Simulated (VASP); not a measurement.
# A slab model of a single sheet of TiBr2, part 2 of 3

Wanted: how a single sheet of TiBr2 relaxes, and what it costs to take an electron out.

VASP 6.6.1; PBEsol, no spin polarisation; plane waves and PAW (Br, Ti).

So far. Step 2 (Surface relaxation): The run ended after 5 ionic steps, 0.016 eV below its first step, once the forces on the free atoms met EDIFFG = -0.03.

## Step 3: Potential and states of the slab

A static run writes the electrostatic potential without exchange and correlation (LVHAR), which is flat in the vacuum and gives the level to count from. The dipole correction cancels the field that unlike faces would set up across the vacuum.

INCAR

```
SYSTEM = TiBr2
PREC = Normal
ENCUT = 300
EDIFF = 1E-06
NELM = 120
ISMEAR = 0
SIGMA = 0.05
LREAL = .FALSE.
ALGO = Fast
GGA = PS
NBANDS = 22
LASPH = .TRUE.
LORBIT = 11
LWAVE = .TRUE.
LCHARG = .TRUE.
IDIPOL = 3
LDIPOL = .TRUE.
DIPOL = 0.5 0.5 0.5
LVHAR = .TRUE.
LVACPOTAV = .TRUE.
LELF = .TRUE.
NEDOS = 1500
```

POSCAR

```
TiBr2
1.0
    3.6290000000      0.0000000000      0.0000000000
   -1.8145000000      3.1428061900      0.0000000000
    0.0000000000      0.0000000000     18.2460000000
Br Ti
2 1
Direct
    0.3333333330      0.6666666670      0.5863281032
    0.6666666670      0.3333333330      0.4136718968
    0.0000000000      0.0000000000      0.5000000000
```

KPOINTS

```
Automatic mesh
0
Gamma
9 9 1
0 0 0
```

KPOINTS_OPT

```
Line mode
14
Line-mode
Reciprocal
  0.00000000   0.00000000   0.00000000 GAMMA
  0.50000000   0.00000000   0.00000000 M

  0.50000000   0.00000000   0.00000000 M
  0.33333333   0.33333333   0.00000000 K

  0.33333333   0.33333333   0.00000000 K
  0.00000000   0.00000000   0.00000000 GAMMA
```

The projector-augmented-wave data sets are Br and Ti (PBE family, release 64).

Command:

```
$ mpirun -np 2 vasp_std
```

Output:

```text
[banner, memory and clock lines left out]
running    2 mpi-ranks, on    1 nodes
 distrk:  each k-point on    2 cores,    1 groups
 distr:  one band on    1 cores,    2 groups

 POSCAR found type information on POSCAR BrTi
 POSCAR found :  2 types and       3 ions
 [... a notice as in an earlier step ...]

 LDA part: xc-table for (Slater+PW92), standard interpolation
 POSCAR, INCAR and KPOINTS ok, starting setup
 FFT: planning ... GRIDC
 FFT: planning ... GRID_SOFT
 FFT: planning ... GRID
 WAVECAR not read
 entering main loop
       N       E                     dE             d eps       ncg     rms          rms(c)
DAV:   1     0.107725841374E+03    0.10773E+03   -0.44235E+03   528   0.392E+02
DAV:   2    -0.119233471364E+01   -0.10892E+03   -0.10182E+03   656   0.113E+02
DAV:   3    -0.159340781841E+02   -0.14742E+02   -0.14564E+02   686   0.479E+01
DAV:   4    -0.162068196820E+02   -0.27274E+00   -0.27260E+00   634   0.780E+00
DAV:   5    -0.162095445468E+02   -0.27249E-02   -0.27246E-02   716   0.752E-01    0.116E+01
RMM:   6    -0.152170290062E+02    0.99252E+00   -0.20834E+00   561   0.581E+00    0.450E+00
RMM:   7    -0.151340836317E+02    0.82945E-01   -0.30559E-01   580   0.213E+00    0.257E+00
RMM:   8    -0.151059816573E+02    0.28102E-01   -0.14890E-01   663   0.153E+00    0.314E-01
RMM:   9    -0.151059253742E+02    0.56283E-04   -0.20488E-02   672   0.734E-01    0.400E-01
RMM:  10    -0.151042867983E+02    0.16386E-02   -0.66543E-03   664   0.322E-01    0.702E-02
RMM:  11    -0.151049579485E+02   -0.67115E-03   -0.17155E-03   658   0.170E-01    0.132E-01
RMM:  12    -0.151046274341E+02    0.33051E-03   -0.76432E-04   664   0.113E-01    0.223E-02
RMM:  13    -0.151048177022E+02   -0.19027E-03   -0.29353E-04   704   0.520E-02    0.191E-02
RMM:  14    -0.151049219618E+02   -0.10426E-03   -0.62296E-05   714   0.312E-02    0.214E-02
RMM:  15    -0.151049711026E+02   -0.49141E-04   -0.18627E-05   722   0.185E-02    0.382E-03
RMM:  16    -0.151049888973E+02   -0.17795E-04   -0.82563E-06   696   0.919E-03    0.273E-03
RMM:  17    -0.151050467576E+02   -0.57860E-04   -0.21242E-06   656   0.455E-03    0.167E-03
RMM:  18    -0.151050871214E+02   -0.40364E-04   -0.14608E-06   629   0.311E-03    0.766E-04
RMM:  19    -0.151051061615E+02   -0.19040E-04   -0.70811E-07   596   0.225E-03    0.715E-04
RMM:  20    -0.151051115527E+02   -0.53912E-05   -0.23386E-07   568   0.149E-03    0.562E-04
RMM:  21    -0.151051123578E+02   -0.80517E-06   -0.32033E-08   496   0.828E-04
|                                                                             |
|           W    W    AA    RRRRR   N    N  II  N    N   GGGG   !!!           |
|           W    W   A  A   R    R  NN   N  II  NN   N  G    G  !!!           |
|           W    W  A    A  R    R  N N  N  II  N N  N  G       !!!           |
|           W WW W  AAAAAA  RRRRR   N  N N  II  N  N N  G  GGG   !            |
|           WW  WW  A    A  R   R   N   NN  II  N   NN  G    G                |
|           W    W  A    A  R    R  N    N  II  N    N   GGGG   !!!           |
|                                                                             |
|     Did not find any points to average over, which means that no vacuum     |
|     field-free region was found. Please increase the size of  your cell     |
|     in the dimension of the dipole correction to obtain accurate            |
|     workfunction values.                                                    |
|                                                                             |

   1 F= -.15105112E+02 E0= -.15102921E+02  d E =-.438363E-02
 Start KPOINTS_OPT (optional k-point list driver)
k-point batch [1-12\42]
       N       E                     dE             ncg
DAV:   1    -0.390589544137E+03   -0.23138E+04      528
DAV:   2    -0.156647616467E+04   -0.11759E+04      640
DAV:   3    -0.175088957993E+04   -0.18441E+03      636
DAV:   4    -0.175409351360E+04   -0.32039E+01      620
DAV:   5    -0.175412400652E+04   -0.30493E-01      680
DAV:   6    -0.175412448817E+04   -0.48166E-03      636
DAV:   7    -0.175412449833E+04   -0.10159E-04      676
DAV:   8    -0.175412449853E+04   -0.19504E-06      436
[...]
k-point batch [37-42\42]
       N       E                     dE             ncg
DAV:   1     0.199773240678E+04   -0.46982E+03      264
DAV:   2     0.143920621280E+04   -0.55853E+03      314
DAV:   3     0.134426296445E+04   -0.94943E+02      330
DAV:   4     0.134273568592E+04   -0.15273E+01      312
DAV:   5     0.134272235437E+04   -0.13332E-01      354
DAV:   6     0.134272214739E+04   -0.20698E-03      312
DAV:   7     0.134272214279E+04   -0.45921E-05      346
DAV:   8     0.134272214269E+04   -0.10357E-06      228
 writing wavefunctions
```

Wall time 18 s (2 MPI ranks of AMD EPYC 7R43, shared host); peak memory 0.24 GiB.

From OUTCAR (step 3):

```text
The static configuration has the point symmetry D_3d.

 Found     12 irreducible k-points:

   k-points           NKPTS =     12   k-points in BZ     NKDIM =     12   number of bands    NBANDS=     22

   NELECT =      18.0000    total number of electrons

 dipolmoment           0.000000      0.000000     -0.000000 electrons x Angstroem

 E-fermi :  -1.0589

 k-point     1 :       0.0000    0.0000    0.0000
  band No.  band energies     occupation
    ...
      7      -4.2792      2.00000
      8      -4.2792      2.00000
      9      -1.1734      1.99879
     10      -1.1734      1.99879
     11      -1.0916      1.64477
     12       0.4157      0.00000
     13       0.4157      0.00000
     14       1.2372      0.00000
     15       2.2450      0.00000
     16       2.6626      0.00000
    ...

 k-point     2 :       0.1111    0.0000    0.0000
  band No.  band energies     occupation
    ...
      5      -5.5238      2.00000
      6      -5.1728      2.00000
      7      -4.9030      2.00000
      8      -4.4572      2.00000
      9      -1.2498      2.00000
     10      -1.0066      0.13928
     11      -0.9300      0.00027
     12       0.1660      0.00000
     13       0.4025      0.00000
     14       1.6913      0.00000
    ...

  Total       -1.7938400     -1.7938400     -0.0376031     -0.0000000      0.0000000     -0.0000000
  in kB      -13.8109018    -13.8109018     -0.2895091     -0.0000000      0.0000000     -0.0000000
  external PRESSURE =      -9.3037709 kB  Pullay stress =       0.0000000 kB

 POSITION                                       TOTAL-FORCE (eV/Angst)
 -----------------------------------------------------------------------------------
     -0.00000      2.09520     10.69814        -0.000000     -0.000000     -0.007487
      1.81450      1.04760      7.54786         0.000000      0.000000      0.007487
      0.00000      0.00000      9.12300         0.000000     -0.000000      0.000000
 -----------------------------------------------------------------------------------
    total drift:                               -0.000000      0.000000     -0.000000

  FREE ENERGIE OF THE ION-ELECTRON SYSTEM (eV)
  ---------------------------------------------------
  free  energy   TOTEN  =       -15.1051123578 eV

  energy  without entropy=      -15.1007287293  energy(sigma->0) =      -15.10292054

 vacuum level on the upper side and lower side of the slab         2.665         2.665

[... 7 parts as in an earlier step ...]

[... 6 further parts left out ...]
```

The DOS at the Fermi level is high for the number of transition-metal atoms. It is one value on this mesh and may be a narrow spike; if it stands, a magnetic instability is possible, which a run without spin can't show.

Numbers from this step:

```yaml
electronic_cycles: 21
fermi_energy: -1.059 eV
dos_at_the_fermi_level: 3.891 states/eV/cell
vacuum_levels: 2.665, 2.665 eV
work_functions_of_the_upper_and_lower_face: 3.724, 3.724 eV
```

The electronic bands at the labelled points (eV, zero at the Fermi level; # counts the bands kept):

```
          point     #4     #5     #6     #7     #8     #9   #10   #11
              Γ  -4.42  -3.22  -3.22  -0.11  -0.11  -0.03  1.47  1.47
0.46 of the way  -4.51  -4.17  -3.79  -0.47   0.40   0.46  1.20  1.50
              M  -4.83  -4.68  -4.23  -0.90   0.80   1.03  1.72  2.11
0.54 of the way  -5.03  -4.89  -4.87  -0.28   0.70   0.84  1.49  1.99
              K  -5.31  -4.92  -4.92   0.47   0.48   0.48  1.67  1.67
0.54 of the way  -4.63  -4.30  -4.07  -0.08  -0.05   0.73  1.26  1.44
              Γ  -4.42  -3.22  -3.22  -0.11  -0.11  -0.03  1.47  1.47
```

Of the projections kept (Br, Ti), the largest for each band there; the rest of the weight can lie on other orbitals:

```
point       #4       #5       #6       #7       #8       #9      #10      #11
    Γ  Br 0.96  Br 0.96  Br 0.96  Ti 0.97  Ti 0.97  Ti 0.92  Ti 0.76  Ti 0.76
    M  Br 0.89  Br 0.72  Br 0.90  Ti 0.90  Ti 1.00  Ti 0.97  Ti 0.82  Ti 0.87
    K  Br 0.85  Br 0.79  Br 0.79  Ti 0.97  Ti 0.91  Ti 0.91  Ti 0.88  Ti 0.88
    Γ  Br 0.96  Br 0.96  Br 0.96  Ti 0.97  Ti 0.97  Ti 0.92  Ti 0.76  Ti 0.76
```

The density of states has structure finer than the step of the table below, so its rows give means over 1 eV, whole bins alone (the curve runs from -12.0 to 7.90 eV). Peaks (eV: height): total -6.2: 8.73, 5.5: 8.83, 7.4: 8.51, 7.7: 12.2; Br s 4.0: 0.150, 4.2: 0.23, 4.5: 0.163, 4.9: 0.180; Br p -6.2: 4.06, -5.1: 3.72, -4.5: 4.84, -4.2: 3.87; Br d 6.5: 0.658, 7.0: 0.893, 7.4: 0.960, 7.7: 1.02; Ti s 4.5: 0.911, 4.8: 0.609, 5.0: 0.578, 5.5: 0.584.

Means over bins of 0.076 eV. Table of density of states by energy, zero at the Fermi level; means over each step; values in states/eV/cell:

```
energy (eV)  total     Br s    Br p     Br d     Ti s     Ti p     Ti d
         -8      0        0       0        0        0        0        0
         -7   1.09  0.00974   0.475  0.00295    0.124  0.00650   0.0526
         -6   2.77   0.0272    1.30  0.00741    0.119    0.136    0.140
         -5   5.42   0.0177    2.93   0.0143   0.0311    0.162    0.600
         -4   2.50  0.00582    1.50  0.00592  0.00558   0.0996    0.148
         -3  0.190        0   0.130   3.0e-4        0  0.00556  0.00350
         -2      0        0       0        0        0        0        0
         -1  0.679   8.8e-4  0.0359   0.0185  0.00275   7.0e-4    0.483
          0   2.86  0.00161   0.153   0.0492  0.00514  0.00194     2.25
          1   4.23   0.0232   0.233   0.0614   0.0130  0.00406     3.49
          2   2.23   0.0360   0.220   0.0370  0.00433  0.00351     1.69
          3  0.320   0.0272  0.0171   6.9e-4   0.0248  0.00755  0.00734
          4   2.79   0.0981   0.141    0.144    0.211    0.216   0.0703
          5   3.39   0.0738   0.225    0.201    0.294    0.262   0.0972
          6   2.72   0.0193  0.0916    0.183   0.0620    0.273   0.0799
          7   5.14   0.0158   0.254    0.498   0.0960    0.693    0.316
```

Zero at the Fermi level. Table of planar average of the electrostatic potential by height:

```
height (Å)  planar average of the electrostatic potential (eV)
       0.0                                                3.73
       0.5                                                3.73
       1.0                                                3.73
       1.5                                                3.73
       2.0                                                3.73
       2.5                                                3.72
       3.0                                                3.72
       3.5                                                3.72
       4.0                                                3.72
       4.5                                                3.72
       5.0                                                3.71
       5.5                                                3.66
       6.0                                                3.38
       6.5                                                2.06
       7.0                                               -4.75
       7.5                                               -9.64
       8.0                                               -8.28
       8.5                                               -3.50
       9.0                                               -3.81
       9.5                                               -3.56
      10.0                                               -5.36
      10.5                                               -9.74
      11.0                                               -8.21
      11.5                                              -0.179
      12.0                                                2.97
      12.5                                                3.57
      13.0                                                3.69
      13.5                                                3.72
      14.0                                                3.72
      14.5                                                3.72
      15.0                                                3.72
      15.5                                                3.72
      16.0                                                3.73
      16.5                                                3.73
      17.0                                                3.73
      17.5                                                3.73
      18.0                                                3.73
```

Density of states in the PAW spheres, an atom over height of the layer and energy from the Fermi level.

Ten even steps from '0' (0.00 states/eV) to '9' (2.89 states/eV), each cell a mean:
```
090
090
050
020
000
000
000
000
000
000
000
101
414
636
424
212
101
323
111
000
000
000
```
Columns: height of the layer (Å) from 7.5 to 10.7; rows upwards: energy from the Fermi level (eV) from -7.9 to 0.5.

ELF in the ca plane at fractional y = 0.000, with atoms of Ti within 0.2 Å of it. It is the smooth field of the valence electrons, not physical close to the nuclei.

Ten even steps from '0' (0.00) to '9' (0.80), each cell a mean:
```
00000000000000000111000011100000000000000000
00000000000000012454100124431000000000000000
00000000000010147898521368885210000000000000
00000000003000268999732589997420020000000000
00000000000000258999622479997310000000000000
00000000000000024676310147763100000000000000
00000000000000001222100012210000000000000000
00000000000000000011000011100000000000000000
```
Columns run along c (18.2 Å), rows up along a (3.6 Å). Atoms in or near the plane, at fractional coordinates: Ti at (0.50, 0.00).

Electrostatic potential energy in the ca plane at fractional y = 0.000, with atoms of Ti within 0.2 Å of it. With pseudopotentials it is smooth inside the atoms' cores, unlike the true potential.

Ten even steps from '0' (-10 eV) to '9' (3 eV), each cell a mean:
```
99999999999999999973000016899999999999999999
99999999999999999875200036889999999999999999
99999999999999998655544555679999999999999999
99999999999999997544677754468999999999999999
99999999999999997545666664468999999999999999
99999999999999998766421356789999999999999999
99999999999999999874100026899999999999999999
99999999999999999973000016899999999999999999
```
Columns run along c (18.2 Å; values clipped at the 3rd and 97th percentile), rows up along a (3.6 Å). Atoms in or near the plane, at fractional coordinates: Ti at (0.50, 0.00).

Valence density in the ca plane at fractional y = 0.000, with atoms of Ti within 0.2 Å of it. It is the smooth field of the valence electrons, not physical close to the nuclei.

Ten steps, logarithmic in the rise over the least value, from '0' (0.0 e/Å³) to '9' (1.1 e/Å³), each cell a mean:
```
00000000000000012345799865432100000000000000
00000000000000123556677666543100000000000000
00000000000000135677655667764210000000000000
00000000000000246787655677765210000000000000
00000000000000135777655677764210000000000000
00000000000000124666666666653200000000000000
00000000000000013455688765432100000000000000
00000000000000012345799865431000000000000000
```
Columns run along c (18.2 Å), rows up along a (3.6 Å). Atoms in or near the plane, at fractional coordinates: Ti at (0.50, 0.00).

The density of states holds every band computed, so its fall toward the upper end of the range is no gap.

The map of layer states is cut here 0.5 eV above the Fermi level, so it leaves out the states above that.

The vacuum level lies 3.72 eV above the Fermi level at the upper face; both faces agree, as the slab has next to no dipole.

The program found no field-free point at its default tolerance, but its printed level agrees with the flat part of the planar average.

On this mesh the fine structure of the density of states is sampling noise, and high empty states may be cut by the number of bands.

(Continued in part 3 of 3.)

[Lines on the potential files, build, host, timing and source positions are cut from VASP's logs without a mark.]

[Logs are printed without paths, hosts, clocks, repeated set-up lines and the standing remarks that a program may print on its own settings, such as how far it seeks lower states.]

[Hosts, paths, dates, database ids (printed as entryN), source tags and the programs' standing remarks are cut or masked in the printed files.]

[In band tables of VASP the shares of atoms and orbitals are scaled to a sum of 1 inside the atoms' spheres.]

[Runs that stopped without an error message from VASP are left out.]
